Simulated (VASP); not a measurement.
The system is SnBrCl3.

```
Sn Br Cl
1.0
     7.16788    0.00000    0.00000
    -3.58394    6.20756    0.00000
     0.00000    0.00000    6.06954
Sn Br Cl
2 2 6
Direct
  0.00000 0.00000 0.00000
  0.00000 0.00000 0.50000
  0.33333 0.66667 0.75000
  0.66667 0.33333 0.25000
  0.84065 0.15935 0.75000
  0.68130 0.84065 0.25000
  0.15935 0.31870 0.25000
  0.84065 0.68130 0.75000
  0.15935 0.84065 0.25000
  0.31870 0.15935 0.75000
```

The cell was built by a generator and needn't be a form met in nature.

* Program: VASP 6.6.1
* Task: relaxation of cell and atoms
* Functional: PBE
* Potentials or basis: VASP PAW PBE potentials, release 64 (Sn_d, Br, Cl)
* Cutoff: 520 eV
* k mesh: 3 × 3 × 3
* Occupations: gaussian, width 0.15 eV
* Spin: no spin polarisation

At the start: pressure 4.4 GPa; volume 27.01 Å³/atom.

**Question.** How do energy, volume and symmetry change on relaxing?

**Answer.** Over 9 steps the energy falls by 50.4 meV/atom and the volume is 30.51 Å³/atom (+13.0 %); space group P6_3/mmc (No. 194, to 0.05 Å).

Step by step:
| step | energy change (eV) | largest force (eV/Å) | pressure (GPa) | volume (Å³) |
| --- | --- | --- | --- | --- |
| 1 | 0.0000 | 0.4743 | 4.38 | 270.06 |
| 2 | -0.4472 | 0.2932 | -0.07 | 299.88 |
| 3 | -0.4474 | 0.3133 | -0.34 | 299.61 |
| 4 | -0.4467 | 0.2636 | 0.03 | 298.01 |
| 5 | -0.4471 | 0.2811 | 0.00 | 298.59 |
| 6 | -0.4800 | 0.1894 | 0.11 | 299.47 |
| 7 | -0.4926 | 0.0408 | 0.43 | 300.60 |
| 8 | -0.4929 | 0.0604 | 0.42 | 300.48 |
| 9 | -0.5036 | 0.0595 | 0.05 | 305.05 |

Final structure:
```
Sn Br Cl
1.0
     7.32249    0.00000    0.00000
    -3.66124    6.34146    0.00000
     0.00000    0.00000    6.56941
Sn Br Cl
2 2 6
Direct
  0.00000 0.00000 0.00000
  0.00000 0.00000 0.50000
  0.33333 0.66667 0.75000
  0.66667 0.33333 0.25000
  0.84180 0.15820 0.75000
  0.68361 0.84180 0.25000
  0.15820 0.31639 0.25000
  0.84180 0.68361 0.75000
  0.15820 0.84180 0.25000
  0.31639 0.15820 0.75000
```

Caveat: the relaxation stopped at a loose force limit of 0.08 eV/Å, so its end isn't a converged minimum.

The PBE cell relaxation behind this (10 atoms in its input) needed 2.6 min (wall time) on one MPI rank of Intel Xeon Platinum 8488C (Sapphire Rapids). Launch command: `mpirun -np 1 vasp_std > vasp.out`. The host was shared, so the time is rough.
